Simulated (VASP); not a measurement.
## Mn$_{3}$AgN (space group Pm-3m): computed properties

All values below come from LDA (Ceperley-Alder, Perdew-Zunger), VASP's LDA PAW potentials (set 64) (plane waves; VASP), without magnetic moments. Real Mn$_{3}$AgN orders antiferromagnetically at low temperature, so these values describe a hypothetical non-magnetic state, whose cell is much too small.

For Mn$_{3}$AgN, the space group is Pm-3m (221) and the cell is a = 3.730 Å, b = 3.730 Å, c = 3.730 Å, α = 90.00°, β = 90.00°, γ = 90.00°. The volume per atom comes out as 10.38 Å³/atom, the band gap (over mesh and band path) comes out as none (metal, semimetal or under 0.01 eV) and the density comes out as 9.17 g/cm³.

Space group Pm-3m (No. 221); a = b = c = 3.7302 Å, α = β = γ = 90.00°

| atom | site | symmetry | x | y | z |
|---|---|---|---|---|---|
| Mn | 3c | 4/mm.m | 0.0000 | 0.5000 | 0.5000 |
| Ag | 1a | m-3m | 0.0000 | 0.0000 | 0.0000 |
| N | 1b | m-3m | 0.5000 | 0.5000 | 0.5000 |

The structure comes from a computed database's Mn3AgN entry (Pm-3m); how it stands against other phases isn't given here. It was relaxed first, which changed the volume by -19 %, a collapse that goes with the missing Mn moments and isn't a property of the real compound. Symmetry was kept, so distortions that lower it aren't found.
